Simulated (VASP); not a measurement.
# CsHO3 (Pm-3m) in VASP: a series of runs, part 2 of 2

VASP 6.6.1. The steps go on from the part before.

## Step 3: Single point, PBE, non-collinear spin, zero start, spin-orbit coupling

INCAR reads:

```
SYSTEM = CsHO3
ALGO = Normal
EDIFF = 1E-7
ENCUT = 520
GGA = PE
GGA_COMPAT = .False.
ISIF = 2
ISMEAR = 0
LASPH = .True.
LCHARG = .True.
LORBIT = 11
LORBMOM = .True.
LREAL = .False.
LSORBIT = .True.
LVHAR = .True.
LWAVE = .False.
MAGMOM = 0 0 0 0 0 0 0 0 0 0 0 0 0 0 0
NBANDS = 43
NELM = 150
PREC = Accurate
SIGMA = 0.0601
```

KPOINTS reads:

```
k-points
0
Gamma
  5 5 5
  0 0 0
```

POSCAR reads:

```
CsHO3
1.0
    4.0640730000      0.0000000000      0.0000000000
    0.0000000000      4.0640730000      0.0000000000
    0.0000000000      0.0000000000      4.0640730000
Cs H O
1 1 3
Direct
    0.0000000000      0.0000000000      0.0000000000
    0.5000000000      0.5000000000      0.5000000000
    0.5000000000      0.5000000000      0.0000000000
    0.0000000000      0.5000000000      0.5000000000
    0.5000000000      0.0000000000      0.5000000000
```

Potentials or basis: VASP PAW PBE potentials, release 64 (Cs_sv, H, O).

On the command line:

```
$ cat potpaw_PBE.64/Cs_sv/POTCAR potpaw_PBE.64/H/POTCAR potpaw_PBE.64/O/POTCAR > POTCAR
$ mpirun -np 1 vasp_ncl > vasp.out
```

OUTCAR:

```text
SYSTEM = CsHO3
   EDIFF = 1E-7
   ENCUT = 520
   GGA = PE
   ISIF = 2
   ISMEAR = 0
   LASPH = .True.
   LORBIT = 11
   LREAL = .False.
   LSORBIT = .True.
   NELM = 150
   PREC = Accurate

 ion  position               nearest neighbor table
   1  0.000  0.000  0.000-
   2  0.500  0.500  0.500-
   3  0.500  0.500  0.000-
   4  0.000  0.500  0.500-
   5  0.500  0.000  0.500-

  LATTYP: Found a simple cubic cell.
 ALAT       =     4.0640730000

  Lattice vectors:

 A1 = (   4.0640730000,   0.0000000000,   0.0000000000)
 A2 = (   0.0000000000,   4.0640730000,   0.0000000000)
 A3 = (   0.0000000000,   0.0000000000,   4.0640730000)

Analysis of symmetry for initial positions (statically):
=====================================================================
 Subroutine PRICEL returns:
 Original cell was already a primitive cell.

 Routine SETGRP: Setting up the symmetry group for a
 simple cubic supercell.

 Subroutine GETGRP returns: Found 48 space group operations
 (whereof 48 operations were pure point group operations)
 out of a pool of 48 trial point group operations.

The static configuration has the point symmetry O_h .

Analysis of symmetry for dynamics (positions and initial velocities):
=====================================================================
 Subroutine PRICEL returns:
 Original cell was already a primitive cell.

 Routine SETGRP: Setting up the symmetry group for a
 simple cubic supercell.

 Subroutine GETGRP returns: Found 48 space group operations
 (whereof 48 operations were pure point group operations)
 out of a pool of 48 trial point group operations.

The dynamic configuration has the point symmetry O_h .

Analysis of structural, dynamic, and magnetic symmetry:
[... 646 lines left out ...]
  1         0.000  -0.000  -0.000
  2         0.000   0.000   0.000
  3         0.000   0.000   0.000
  4         0.000   0.000   0.000
  5        -0.000   0.000  -0.000
 ----------------------------------------
            0.000  -0.000   0.000

 orbital moment (z)

 # of ion     p       d       tot
 ----------------------------------------
  1         0.000   0.000   0.000
  2         0.000   0.000   0.000
  3         0.000   0.000   0.000
  4         0.000   0.000   0.000
  5         0.000   0.000   0.000
 ----------------------------------------
            0.000   0.000   0.000

 Spin-Orbit-Coupling matrix elements

 Ion:    1  E_soc:     -0.4441669
 l=   1
     0.0000000    -0.0739786    -0.0739786
    -0.0739786     0.0000000    -0.0739786
    -0.0739786    -0.0739786     0.0000000
 l=   2
     0.0000000    -0.0000108     0.0000000    -0.0000108    -0.0000384
    -0.0000108     0.0000000    -0.0000288    -0.0000108    -0.0000096
     0.0000000    -0.0000288     0.0000000    -0.0000288     0.0000000
    -0.0000108    -0.0000108    -0.0000288     0.0000000    -0.0000096
    -0.0000384    -0.0000096     0.0000000    -0.0000096     0.0000000
 l=   3
     0.0000000     0.0000000     0.0000000     0.0000000     0.0000000     0.0000000     0.0000000
     0.0000000     0.0000000     0.0000000     0.0000000     0.0000000     0.0000000     0.0000000
     0.0000000     0.0000000     0.0000000     0.0000000     0.0000000     0.0000000     0.0000000
     0.0000000     0.0000000     0.0000000     0.0000000     0.0000000     0.0000000     0.0000000
[... 69 lines left out ...]
 l=   2
     0.0000000     0.0000000     0.0000000     0.0000000     0.0000000
     0.0000000     0.0000000     0.0000000     0.0000000     0.0000000
     0.0000000     0.0000000     0.0000000     0.0000000     0.0000000
     0.0000000     0.0000000     0.0000000     0.0000000     0.0000000
     0.0000000     0.0000000     0.0000000     0.0000000     0.0000000
 l=   3
     0.0000000     0.0000000     0.0000000     0.0000000     0.0000000     0.0000000     0.0000000
     0.0000000     0.0000000     0.0000000     0.0000000     0.0000000     0.0000000     0.0000000
     0.0000000     0.0000000     0.0000000     0.0000000     0.0000000     0.0000000     0.0000000
     0.0000000     0.0000000     0.0000000     0.0000000     0.0000000     0.0000000     0.0000000
     0.0000000     0.0000000     0.0000000     0.0000000     0.0000000     0.0000000     0.0000000
     0.0000000     0.0000000     0.0000000     0.0000000     0.0000000     0.0000000     0.0000000
     0.0000000     0.0000000     0.0000000     0.0000000     0.0000000     0.0000000     0.0000000

 total charge

# of ion       s       p       d       tot
------------------------------------------
    1        1.849   4.567   0.096   6.512
    2        0.243   0.009   0.000   0.253
    3        1.616   3.066   0.000   4.682
    4        1.616   3.066   0.000   4.682
    5        1.616   3.066   0.000   4.682
--------------------------------------------------
tot          6.941  13.774   0.096  20.811

 magnetization (x)

# of ion       s       p       d       tot
------------------------------------------
    1        0.000   0.000  -0.000  -0.000
    2        0.000  -0.000   0.000  -0.000
    3       -0.000   0.000   0.000   0.000
    4        0.000   0.000   0.000   0.000
    5        0.000   0.000   0.000   0.000
--------------------------------------------------
tot          0.000   0.000  -0.000   0.000

 magnetization (y)

# of ion       s       p       d       tot
------------------------------------------
    1       -0.000  -0.000   0.000   0.000
    2        0.000  -0.000   0.000  -0.000
    3        0.000   0.000   0.000   0.000
    4       -0.000   0.000   0.000  -0.000
    5        0.000   0.000   0.000   0.000
--------------------------------------------------
tot         -0.000   0.000   0.000   0.000

 magnetization (z)

# of ion       s       p       d       tot
------------------------------------------
    1        0.000   0.000  -0.000   0.000
    2       -0.000   0.000   0.000  -0.000
    3       -0.000   0.000   0.000   0.000
    4       -0.000  -0.000   0.000  -0.000
    5       -0.000   0.000   0.000   0.000
--------------------------------------------------
tot          0.000   0.000  -0.000   0.000
```

Run time: 88 s. Hardware: 1 thread of Intel Xeon Platinum 8175M at 2.50GHz (Skylake/Cascade Lake), shared host; peak memory 0.29 GiB.

What came out:

```
Free energy                                           : -14.2354 eV
Pressure                                              : -5.5 GPa
Net moment                                            : 0.00 μB per cell
Valence electrons inside the program's atomic spheres : Cs 6.51; H 0.25; O 4.68
```

Moments on the atoms (μB; x, y, z):
```
Cs  0.00 0.00 0.00
H   0.00 0.00 0.00
O   0.00 0.00 0.00
O   0.00 0.00 0.00
O   0.00 0.00 0.00
```

## Step 4: Single point, PBE

INCAR reads:

```
SYSTEM = CsHO3
PREC = Accurate
ENCUT = 520
EDIFF = 1E-7
ISMEAR = 0
SIGMA = 0.0601
LREAL = .FALSE.
LASPH = .TRUE.
NELM = 80
ALGO = Normal
ISIF = 2
LWAVE = .FALSE.
LCHARG = .FALSE.
GGA = PE
NBANDS = 22
```

KPOINTS reads:

```
regular mesh
0
G
  5 5 5
  0 0 0
```

POSCAR is that of step 3.

On the command line:

```
$ cat potpaw_PBE.64/Cs_sv/POTCAR potpaw_PBE.64/H/POTCAR potpaw_PBE.64/O/POTCAR > POTCAR
$ mpirun -np 1 vasp_std > vasp.out
```

It took 32 s on 1 thread of Intel Xeon Platinum 8175M at 2.50GHz (Skylake/Cascade Lake), shared host; peak memory 0.17 GiB.

The run converged. Its results:

```
Free energy            : -14.0052 eV
Pressure               : -4.8 GPa
Band gap on the k mesh : none (metal or under the smearing width)
```

Levels at points of the mesh, in eV from the Fermi level:
| k point | band 10 | band 11 | band 12 | band 13 | band 14 | band 15 | band 16 | band 17 | band 18 | band 19 |
| --- | --- | --- | --- | --- | --- | --- | --- | --- | --- | --- |
| (0.00, 0.00, 0.00) | -1.13 | -0.54 | -0.54 | -0.54 | 0.61 | 0.61 | 0.61 | 1.36 | 7.90 | 7.90 |

The run has no spin-orbit coupling, so splittings on Cs are missing.
